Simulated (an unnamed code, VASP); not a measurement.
# Si2SnH2S (H-SiSi-H chair under honeycomb SnS, AA): VASP beside the unnamed code, part 2 of 2

Aim: how closely do two programs agree when they are given the same cell, functional and k mesh? Of the first pair: The structure shown is the start of the unnamed-code relaxation below; VASP solves that cell, so the two are compared at the walk's first step.

VASP 6.6.1 and the unnamed code.

So far: The structure; the unnamed code: relaxation, PBEsol with D3(BJ); VASP: single point, PBEsol with D3(BJ), start cell, pair 1.

### 3. VASP: single point, PBEsol with D3(BJ), start cell, pair 1 (continued)

Level of this step: PBEsol with D3(BJ); plane waves and PAW (H, Si, S, Sn_d) (VASP).

Numbers of over 12 decimals in the logs are rounded to 6 here.

OUTCAR, selected parts (step 3):

```text
ion  position               nearest neighbor table
   1  0.667  0.333  0.230-   3 1.42
   2  0.333  0.667  0.321-   4 1.42
   3  0.667  0.333  0.266-   1 1.42   4 2.26   4 2.26   4 2.26
   4  0.333  0.667  0.285-   2 1.42   3 2.26   3 2.26   3 2.26
   5  0.667  0.333  0.389-   6 2.59   6 2.59   6 2.59
   6  0.333  0.667  0.426-   5 2.59   5 2.59   5 2.59

  LATTYP: Found a hexagonal cell.
 ALAT       =     3.7065000000
 C/A-ratio  =    10.5706191825

 Subroutine GETGRP returns: Found  6 space group operations
 (whereof  6 operations were pure point group operations)

The static configuration has the point symmetry C_3v.

 Found     19 irreducible k-points:

   k-points           NKPTS =     19   k-points in BZ     NKDIM =     19   number of bands    NBANDS=     21

   dimension x,y,z NGX =    24 NGY =   24 NGZ =  256
   dimension x,y,z NGXF=    48 NGYF=   48 NGZF=  512

   ENCUT  =  400.0 eV  29.40 Ry    5.42 a.u.   6.04  6.04 63.89*2*pi/ulx,y,z

   NELECT =      30.0000    total number of electrons

 k-points in reciprocal lattice and weights: Automatic mesh
   0.00000000  0.00000000  0.00000000       0.007
   0.08333333 -0.00000000  0.00000000       0.042
   0.16666667 -0.00000000  0.00000000       0.042
   0.25000000 -0.00000000  0.00000000       0.042
   0.33333333 -0.00000000  0.00000000       0.042
   0.41666667  0.00000000  0.00000000       0.042
   0.50000000 -0.00000000  0.00000000       0.021
   0.08333333  0.08333333  0.00000000       0.042
   0.16666667  0.08333333  0.00000000       0.083
[...]
0.33333333  0.25000000  0.00000000       0.083
   0.33333333  0.33333333  0.00000000       0.014

 dipolmoment           0.000000      0.000000     -0.060153 electrons x Angstroem

 average (electrostatic) potential at core
       1 -38.4414       2 -38.4495       3 -90.3823       4 -90.3822       5 -94.5533
       6-109.6468

 E-fermi :  -2.0888

 k-point     1 :       0.0000    0.0000    0.0000
  band No.  band energies     occupation
    ...
     11      -4.5589      2.00000
     12      -4.5589      2.00000
     13      -4.2585      2.00000
     14      -2.2888      1.96406
     15      -2.2888      1.96405
     16      -1.2773      0.00000
     17       0.2697      0.00000
     18       1.2969      0.00000
     19       1.4620      0.00000
     20       1.4620      0.00000
    ...

 k-point     2 :       0.0833   -0.0000    0.0000
  band No.  band energies     occupation
    ...
     11      -4.9515      2.00000
     12      -4.6505      2.00000
     13      -4.2218      2.00000
     14      -2.9605      2.00000
     15      -2.4731      1.99908
     16      -0.9385      0.00000
     17       0.6289      0.00000
     18       1.0620      0.00000
     19       1.4188      0.00000
     20       1.5288      0.00000
    ...

 k-point     3 :       0.1667   -0.0000    0.0000
  band No.  band energies     occupation
    ...
     11      -5.2747      2.00000
     12      -4.8831      2.00000
     13      -4.2551      2.00000
     14      -4.0739      2.00000
     15      -2.8797      2.00000
     16      -0.6138      0.00000
     17       0.4797      0.00000
     18       0.5916      0.00000
     19       1.6389      0.00000
     20       1.7527      0.00000
    ...

 Edisp (eV)   -0.71564

  Total       1.92941     1.92941     4.53600     0.00000     0.00000     0.00000
  in kB       6.63151     6.63151    15.59051     0.00000     0.00000     0.00000
  external pressure =        9.62 kB  Pullay stress =        0.00 kB

  energy-cutoff  :      400.00
  volume of cell :      466.15
      direct lattice vectors                 reciprocal lattice vectors
     3.706500000  0.000000000  0.000000000     0.269796304  0.155766976  0.000000000
    -1.853250000  3.209923000  0.000000000     0.000000000  0.311533953  0.000000000
     0.000000000  0.000000000 39.180000000     0.000000000  0.000000000  0.025523226

 POSITION                                       TOTAL-FORCE (eV/Angst)
 -----------------------------------------------------------------------------------
      1.85325      1.06997      9.00000         0.000000     -0.000000     -1.654714
      0.00000      2.13995     12.58000        -0.000000     -0.000000      1.690813
      1.85325      1.06997     10.42000         0.000000      0.000000      1.047775
      0.00000      2.13995     11.16000        -0.000000      0.000000     -0.978339
      1.85325      1.06997     15.23000         0.000000      0.000000     -0.028239
      0.00000      2.13995     16.69000        -0.000000      0.000000     -0.077296
 -----------------------------------------------------------------------------------
    total drift:                                0.000000     -0.000009     -0.000025

  FREE ENERGIE OF THE ION-ELECTRON SYSTEM (eV)
  ---------------------------------------------------
  free  energy   TOTEN  =       -27.4894214654 eV

  energy  without entropy=      -27.4890945678  energy(sigma->0) =      -27.48925802

 vacuum level on the upper side and lower side of the slab         1.563         2.478

 total charge
# of ion       s       p       d       tot
------------------------------------------
    1        0.587   0.016   0.000   0.604
    2        0.586   0.017   0.000   0.603
    3        0.751   1.065   0.000   1.816
    4        0.751   1.065   0.000   1.816
    5        1.358   2.298   0.000   3.656
    6        1.291   0.884  10.003  12.179
--------------------------------------------------
tot          5.325   5.345  10.003  20.674

[... 3 further parts left out ...]
```

### 4. Side by side

Known differences besides the potentials themselves: the unnamed code cuts the interaction across the vacuum, VASP repeats the sheet with a dipole correction (LDIPOL); the cutoff is 420 eV in the unnamed code and 400 eV in VASP; the unnamed code makes its cores anew for this functional, VASP keeps those of its PBE data sets. Total energies have different zeros and are not compared.

Forces (eV/Å; atoms numbered as in POSCAR):

```
atom       unnamed x, y, z          VASP x, y, z
  H1  0.000, 0.000, -1.637  0.000, 0.000, -1.655
  H2   0.000, 0.000, 1.673   0.000, 0.000, 1.691
 Si3   0.000, 0.000, 1.048   0.000, 0.000, 1.048
 Si4  0.000, 0.000, -0.979  0.000, 0.000, -0.978
  S5  0.000, 0.000, -0.004  0.000, 0.000, -0.028
 Sn6  0.000, 0.000, -0.102  0.000, 0.000, -0.077
```

The forces differ by 10 meV/Å r.m.s., which is 1.5 % of the r.m.s. force of 0.652 eV/Å (both taken over all components). Where the cell holds vacuum, a pressure given here is an average over it and none of the material.

### 5. The unnamed code: relaxation, PBEsol with D3(BJ)

This run makes the geometry at which the two programs are then compared.

The structure compared here is the end of the unnamed-code relaxation.

This is the run of step 2 again, met here at its other cell.

### 6. VASP: single point, PBEsol with D3(BJ), relaxed cell, pair 2

The same cell, functional, mesh and smearing now go to VASP, with its own data sets.

INCAR reads:

```
SYSTEM = Si2SnH2S
PREC = Accurate
ENCUT = 400
EDIFF = 1E-06
NELM = 120
ISMEAR = -1
SIGMA = 0.05
LREAL = .FALSE.
ALGO = Normal
GGA = PS
IVDW = 12
NBANDS = 21
LORBIT = 11
LWAVE = .FALSE.
LCHARG = .FALSE.
ISIF = 2
LDIPOL = .TRUE.
IDIPOL = 3
DIPOL = 0.5 0.5 0.319
LVHAR = .TRUE.
LASPH = .TRUE.
GGA_COMPAT = .FALSE.
EFERMI = MIDGAP
NELMDL = -8
KPAR = 2
```

POSCAR reads:

```
Si2SnH2S
1.0
    3.7848440044      0.0000000000      0.0000000000
   -1.8924220022      3.2777710572      0.0000000000
    0.0000000000      0.0000000000     39.1800000043
H Si S Sn
2 2 1 1
Direct
    0.6666666667      0.3333333333      0.2330036669
    0.3333333333      0.6666666667      0.3289088495
    0.6666666667      0.3333333333      0.2713914743
    0.3333333333      0.6666666667      0.2905641160
    0.6666666667      0.3333333333      0.3780555197
    0.3333333333      0.6666666667      0.4143601917
```

KPOINTS reads:

```
Automatic mesh
0
Gamma
12 12 1
0 0 0
```

The projector-augmented-wave data sets are H, Si, S and Sn_d (PBE family, release 64).

On the command line:

```
$ mpirun -np 2 vasp_std
```

Output:

```text
[banner, memory and clock lines left out]
running    2 mpi-ranks, on    1 nodes
[...]
[... a notice as in an earlier step ...]

 LDA part: xc-table for (Slater+PW92), standard interpolation
 POSCAR, INCAR and KPOINTS ok, starting setup
[...]
entering main loop
       N       E                     dE             d eps       ncg     rms          rms(c)
DAV:   1     0.170289780757E+03    0.17029E+03   -0.10152E+04   958   0.852E+02
DAV:   2    -0.658748961502E+01   -0.17688E+03   -0.17139E+03  1107   0.210E+02
DAV:   3    -0.271573769777E+02   -0.20570E+02   -0.20270E+02   972   0.800E+01
DAV:   4    -0.281449154631E+02   -0.98754E+00   -0.98286E+00  1022   0.202E+01
[...]
DAV:  25    -0.269606071966E+02   -0.28326E-05   -0.52722E-08   684   0.961E-04    0.653E-04
DAV:  26    -0.269606109787E+02   -0.37821E-05   -0.95291E-08   646   0.870E-04    0.287E-04
DAV:  27    -0.269606117961E+02   -0.81733E-06   -0.80186E-09   569   0.410E-04
   1 F= -.27716708E+02 E0= -.27716676E+02  d E =-.641472E-04
```

Parts of OUTCAR (step 6):

```text
 Edisp (eV)   -0.75610

  Total      -0.07544    -0.07544    -0.03953     0.00000     0.00000     0.00000
  in kB      -0.24867    -0.24867    -0.13030     0.00000     0.00000     0.00000
  external pressure =       -0.21 kB  Pullay stress =        0.00 kB

 POSITION                                       TOTAL-FORCE (eV/Angst)
 -----------------------------------------------------------------------------------
      1.89242      1.09259      9.12908        -0.000000      0.000000     -0.010329
     -0.00000      2.18518     12.88665        -0.000000      0.000000      0.011807
      1.89242      1.09259     10.63312        -0.000000      0.000000     -0.002919
     -0.00000      2.18518     11.38430         0.000000      0.000000      0.001981
      1.89242      1.09259     14.81222        -0.000000      0.000000     -0.025963
     -0.00000      2.18518     16.23463         0.000000     -0.000000      0.025424
 -----------------------------------------------------------------------------------
    total drift:                                0.000000     -0.000000     -0.000813

  FREE ENERGIE OF THE ION-ELECTRON SYSTEM (eV)
  ---------------------------------------------------
  free  energy   TOTEN  =       -27.7167083702 eV

  energy  without entropy=      -27.7166442230  energy(sigma->0) =      -27.71667630

[... 1 part as in an earlier step ...]

[... 2 further parts left out ...]
[key lines of the parts left out:]
E-fermi :  -2.2184
```

### 7. Side by side

Both answers:

```csv
quantity,unnamed code,VASP,difference
gap on the k mesh (eV),0.632,0.651,-0.018
```

The largest component of a force difference here is 26 meV/Å. A gap on the mesh is an upper bound, since the band edges may lie between its points. Where the cell holds vacuum, a pressure given here is an average over it and none of the material.

### 8. What came out

* r.m.s. force difference (single point, PBEsol with D3(BJ), start cell, pair 1): 1.5 % of the r.m.s. force
* difference in gap on the k mesh (single point, PBEsol with D3(BJ), relaxed cell, pair 2): -0.018 eV
* r.m.s. force difference (single point, PBEsol with D3(BJ), relaxed cell, pair 2): 9.4 meV/Å

**Reading.** The r.m.s. force difference is 9.4 meV/Å (single point, PBEsol with D3(BJ), relaxed cell, pair 2), within the 12 meV/Å picked in this series as the mark of a large difference. How closely two codes agree says nothing of how well the functional describes the real material.

[Lines on the potential files, build, host, timing and source positions are cut from VASP's logs without a mark.]

[Logs are printed without paths, hosts, clocks, repeated set-up lines and the standing remarks that a program may print on its own settings, such as how far it seeks lower states.]

[Hosts, paths, dates, database ids (printed as entryN), source tags and the programs' standing remarks are cut or masked in the printed files.]

[VASP runs that did not converge can be left out without a line of their own.]
